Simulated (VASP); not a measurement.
These are PBE GGA, VASP's PBE PAW potentials (set 64) (plane waves; VASP) values and carry that method's errors.

VASP ran on this input.

POSCAR:
```
Si on Cu
1
    6.6515890000     0.0000000000     0.0000000000
   -3.3257950000     5.7604450000     0.0000000000
    0.0000000000     0.0000000000    30.5077790000
Cu Si
28 18
Direct
  0.0000000000   0.0000000000   0.2433875662
  0.1908721130   0.2376795327   0.3131212262
  0.2414117339   0.0460058169   0.3820415824
  0.0000000000   0.0000000000   0.4475684016
  0.1434792630   0.4287620426   0.2440227449
  0.3333330000   0.6666670000   0.3143581734
  0.3799915369   0.4741065391   0.3838035859
  0.1441027873   0.4282737141   0.4550019955
  0.2852827797   0.8565207370   0.2440227449
  0.4769461188   0.0943764427   0.3128655297
  0.5258934609   0.9058849978   0.3838035859
  0.2841709268   0.8558972127   0.4550019955
  0.4284093549   0.2850082066   0.2436162861
  0.6174303238   0.5230538812   0.3128655297
  0.6666670000   0.3333330000   0.3818292875
  0.4295440036   0.2827739767   0.4528148547
  0.5712379574   0.7147172203   0.2440227449
  0.7623204673   0.9531925803   0.3131212262
  0.8045940829   0.7585882661   0.3820415824
  0.5717262859   0.7158290732   0.4550019955
  0.7149917934   0.1434011483   0.2436162861
  0.9056235573   0.3825696762   0.3128655297
  0.9539941831   0.1954059171   0.3820415824
  0.7172260233   0.1467700269   0.4528148547
  0.8565988517   0.5715906451   0.2436162861
  0.0468074197   0.8091278870   0.3131212262
  0.0941150022   0.6200084631   0.3838035859
  0.8532299731   0.5704559964   0.4528148547
  0.3347815972   0.0008878747   0.5484330639
  0.0000000000   0.0000000000   0.5226465931
  0.3327278798   0.3323625172   0.6522162288
  0.3340630031   0.9997474991   0.6269844940
  0.0000000000   0.0000000000   0.7520658081
  0.3336294731   0.3340709709   0.7310275027
  0.6661062776   0.6652184028   0.5484330639
  0.3333330000   0.6666670000   0.5207817353
  0.6676374828   0.0003653625   0.6522162288
  0.6656844961   0.6659369969   0.6269844940
  0.3333330000   0.6666670000   0.7530318961
  0.6659290291   0.9995585021   0.7310275027
  0.9991121253   0.3338937224   0.5484330639
  0.6666670000   0.3333330000   0.5204396903
  0.9996346375   0.6672721202   0.6522162288
  0.0002525009   0.3343155039   0.6269844940
  0.6666670000   0.3333330000   0.7524945643
  0.0004414979   0.6663705269   0.7310275027
```

File KPOINTS:
```
Automatic
0
gamma
 4 4 1
0 0 0
```

### INCAR
```
! general
SYSTEM  = Si on Cu
PREC    = Normal
ENCUT   = 350
LREAL   = Auto   ! projection in real space or not
LASPH   = .True.
SYMPREC = 1E-4

! electronic loop
EDIFF   = 1E-6
NELM    = 100
NELMIN  = 4
ALGO    = Normal   ! blocked Davidson
LMAXMIX = 4

! smearing
ISMEAR  = 1
SIGMA   = 0.1   ! width (eV)

! functional
GGA     = PE

! output
LWAVE   = .False.
LCHARG  = .False.
LORBIT  = 11
LVHAR   = .True.

! other
LDIPOL  = .True.
IDIPOL  = 3
DIPOL   = 0.5 0.5 0.5
```

POTCAR, in this order: Cu Si (PBE.64 set). Program: vasp_std. Read from the step before: WAVECAR.

Output

### OSZICAR
```
       N       E                     dE             d eps       ncg     rms          rms(c)
DAV:   1    -0.193855500226E+03   -0.19386E+03   -0.46563E-03  3184   0.240E-01    0.121E-01
DAV:   2    -0.194162849524E+03   -0.30735E+00   -0.19246E+00  3448   0.442E+00    0.224E+00
DAV:   3    -0.193856031708E+03    0.30682E+00   -0.13582E+00  3088   0.553E+00    0.162E-01
DAV:   4    -0.193854976600E+03    0.10551E-02   -0.66522E-03  2640   0.160E+00    0.597E-02
DAV:   5    -0.193854896337E+03    0.80262E-04   -0.23320E-03  3024   0.368E-01    0.294E-02
DAV:   6    -0.193854871969E+03    0.24368E-04   -0.40979E-04  2656   0.130E-01    0.788E-03
DAV:   7    -0.193854876436E+03   -0.44664E-05   -0.48688E-05  2152   0.566E-02    0.726E-03
DAV:   8    -0.193854876426E+03    0.97498E-08   -0.51630E-06  1784   0.153E-02
   1 F= -.19385488E+03 E0= -.19384920E+03  d E =-.170373E-01
```

**OUTCAR**
```
------------------------ aborting loop because EDIFF is reached ----------------------------------------
  FORCE on cell =-STRESS in cart. coord.  units (eV):
  Direction    XX          YY          ZZ          XY          YZ          ZX
  --------------------------------------------------------------------------------------
  Total       11.0430844     11.0430842      1.0846089     -0.0000635     -0.0000000     -0.0000000
  in kB       15.1359240     15.1359238      1.4865918     -0.0000870     -0.0000000     -0.0000000
  external PRESSURE =      10.5861465 kB  Pullay stress =       0.0000000 kB
  volume of cell :     1168.94
      direct lattice vectors                 reciprocal lattice vectors
     6.651589000  0.000000000  0.000000000     0.150340016  0.086798863  0.000000000
    -3.325795000  5.760445000  0.000000000     0.000000000  0.173597699  0.000000000
     0.000000000  0.000000000 30.507779000     0.000000000  0.000000000  0.032778525
 POSITION                                       TOTAL-FORCE (eV/Angst)
 -----------------------------------------------------------------------------------
      0.00000      0.00000      7.42521         0.000000      0.000000     -0.005042
      0.47913      1.36914      9.55263        -0.000879     -0.001877     -0.006975
      1.45277      0.26501     11.65524        -0.004880     -0.005613     -0.002942
      0.00000      0.00000     13.65432         0.000000      0.000000      0.007358
     -0.47161      2.46986      7.44459        -0.001055      0.002889      0.007003
     -0.00000      3.84030      9.59037         0.000000      0.000000     -0.009525
      0.95077      2.73106     11.70899        -0.007317      0.001689     -0.003821
     -0.46584      2.46705     13.88110         0.002532     -0.010308     -0.015097
     -0.95103      4.93394      7.44459         0.003029     -0.000531      0.007003
      2.85857      0.54365      9.54483        -0.005092     -0.000220     -0.010261
      0.48524      5.21830     11.70899         0.002196     -0.007181     -0.003821
     -0.95635      4.93035     13.88110        -0.010193      0.002961     -0.015097
      1.90172      1.64177      7.43219        -0.001920     -0.000159     -0.001105
      2.36732      3.01302      9.54483         0.002356      0.004520     -0.010261
      3.32580      1.92015     11.64876         0.000000      0.000000     -0.008493
      1.91670      1.62890     13.81438        -0.011455     -0.004812     -0.019276
      1.42264      4.11709      7.44459        -0.001975     -0.002358      0.007003
      1.90052      5.49081      9.55263         0.002065      0.000178     -0.006975
      2.82892      4.36981     11.65524        -0.002421      0.007033     -0.002942
      1.42219      4.12349     13.88110         0.007660      0.007347     -0.015097
      4.27891      0.82605      7.43219         0.001098     -0.001583     -0.001105
      4.75149      2.20377      9.54483         0.002736     -0.004300     -0.010261
      5.69570      1.12563     11.65524         0.007301     -0.001420     -0.002942
      4.28257      0.84546     13.81438         0.009894     -0.007514     -0.019276
      3.79675      3.29262      7.43219         0.000822      0.001742     -0.001105
     -2.37965      4.66094      9.55263        -0.001186      0.001699     -0.006975
     -1.43601      3.57152     11.70899         0.005121      0.005493     -0.003821
      3.77812      3.28608     13.81438         0.001560      0.012326     -0.019276
      2.22388      0.00511     16.73147        -0.011707      0.000574      0.029049
      0.00000      0.00000     15.94479         0.000000      0.000000     -0.019753
      1.10780      1.91456     19.89767        -0.000724      0.015001      0.016713
     -1.10291      5.75899     19.12790         0.002530     -0.005208      0.000257
      0.00000      0.00000     22.94386         0.000000      0.000000     -0.016220
      1.10811      1.92440     22.30203         0.000005      0.007062      0.016283
      2.21829      3.83195     16.73147         0.006351      0.009852      0.029049
     -0.00000      3.84030     15.88789         0.000000      0.000000      0.002640
      4.43964      0.00210     19.89767        -0.012629     -0.008127      0.016713
      2.21309      3.83609     19.12790        -0.005775      0.000412      0.000257
     -0.00000      3.84030     22.97333         0.000000      0.000000      0.043647
      1.10516      5.75790     22.30203        -0.006119     -0.003527      0.016283
      5.53522      1.92338     16.73147         0.005357     -0.010426      0.029049
      3.32580      1.92015     15.87746         0.000000      0.000000     -0.025753
      4.42995      3.84378     19.89767         0.013353     -0.006874      0.016713
     -1.11019      1.92581     19.12790         0.003245      0.004795      0.000257
      3.32580      1.92015     22.95694         0.000000      0.000000      0.001665
     -2.21328      3.83859     22.30203         0.006114     -0.003535      0.016283
 -----------------------------------------------------------------------------------
    total drift:                                0.000069      0.000008      0.037773
  FREE ENERGIE OF THE ION-ELECTRON SYSTEM (eV)
  ---------------------------------------------------
  free  energy   TOTEN  =      -193.8548764261 eV

  energy  without entropy=     -193.8378390960  energy(sigma->0) =     -193.84919732

 total charge

# of ion       s       p       d       tot
------------------------------------------
    1        0.464   0.306   9.178   9.948
    2        0.452   0.388   9.177  10.017
    3        0.455   0.398   9.167  10.020
    4        0.487   0.458   9.140  10.085
    5        0.461   0.309   9.179   9.949
    6        0.445   0.390   9.173  10.008
    7        0.448   0.385   9.175  10.008
    8        0.448   0.370   9.176   9.994
    9        0.461   0.309   9.179   9.949
   10        0.452   0.391   9.177  10.020
   11        0.448   0.385   9.175  10.008
   12        0.448   0.370   9.176   9.994
   13        0.460   0.310   9.180   9.950
   14        0.452   0.391   9.177  10.020
   15        0.455   0.385   9.185  10.025
   16        0.451   0.366   9.181   9.998
   17        0.461   0.309   9.179   9.949
   18        0.452   0.388   9.177  10.017
   19        0.455   0.398   9.167  10.020
   20        0.448   0.370   9.176   9.994
   21        0.460   0.310   9.180   9.950
   22        0.452   0.391   9.177  10.020
   23        0.455   0.398   9.167  10.020
   24        0.451   0.366   9.181   9.998
   25        0.460   0.310   9.180   9.950
   26        0.452   0.388   9.177  10.017
   27        0.448   0.385   9.175  10.008
   28        0.451   0.366   9.181   9.998
   29        0.767   0.892   0.000   1.659
   30        0.762   0.889   0.000   1.651
   31        0.765   0.905   0.000   1.670
   32        0.763   0.928   0.000   1.691
   33        0.792   0.885   0.000   1.677
   34        0.754   0.934   0.000   1.688
   35        0.767   0.892   0.000   1.659
   36        0.743   0.913   0.000   1.656
   37        0.765   0.905   0.000   1.670
   38        0.763   0.928   0.000   1.691
...
```
(Selected blocks of OUTCAR.)

File OUTCAR:
```
 val. band max:        1.9973125440   @ k =   0.2500  -0.0000   0.0000

 cond. band min:       2.0813965191   @ k =   0.2500   0.2500   0.0000


 Fermi energy:         2.0037819965

 k-point     1 :       0.0000    0.0000    0.0000
  band No.  band energies     occupation
      1      -9.8149      2.00000
      2      -9.2486      2.00000
      3      -8.3229      2.00000
      4      -6.9890      2.00000
      5      -6.7520      2.00000
      6      -6.7520      2.00000
      7      -6.7488      2.00000
      8      -6.7488      2.00000
      9      -6.2280      2.00000
     10      -6.0656      2.00000
     11      -5.8682      2.00000
     12      -5.5468      2.00000
     13      -5.5220      2.00000
     14      -5.1013      2.00000
     15      -5.1013      2.00000
     16      -4.9008      2.00000
     17      -4.9007      2.00000
     18      -4.6870      2.00000
     19      -3.7501      2.00000
     20      -3.2894      2.00000
     21      -3.2840      2.00000
     22      -3.2839      2.00000
     23      -3.2554      2.00000
     24      -3.2433      2.00000
     25      -3.2432      2.00000
     26      -3.2191      2.00000
     27      -2.9761      2.00000
     28      -2.9761      2.00000
     29      -2.8155      2.00000
     30      -2.7923      2.00000
     31      -2.7554      2.00000
     32      -2.7554      2.00000
     33      -2.6676      2.00000
     34      -2.6676      2.00000
     35      -2.5301      2.00000
     36      -2.4236      2.00000
     37      -2.3953      2.00000
     38      -2.3953      2.00000
     39      -2.3175      2.00000
     40      -2.2944      2.00000
     41      -2.2944      2.00000
     42      -2.2572      2.00000
     43      -2.2572      2.00000
     44      -2.2458      2.00000
     45      -2.1877      2.00000
     46      -2.0762      2.00000
     47      -2.0640      2.00000
     48      -2.0640      2.00000
     49      -2.0410      2.00000
     50      -2.0290      2.00000
     51      -2.0290      2.00000
...
```

This is a static run: the atoms were held fixed, the electronic loop converged, and the largest force component left is 0.044 eV/Å. The stack is a metal, and the space between the printed band edges only reflects the coarse k-mesh.

The cell is a stack of two materials on one in-plane lattice.
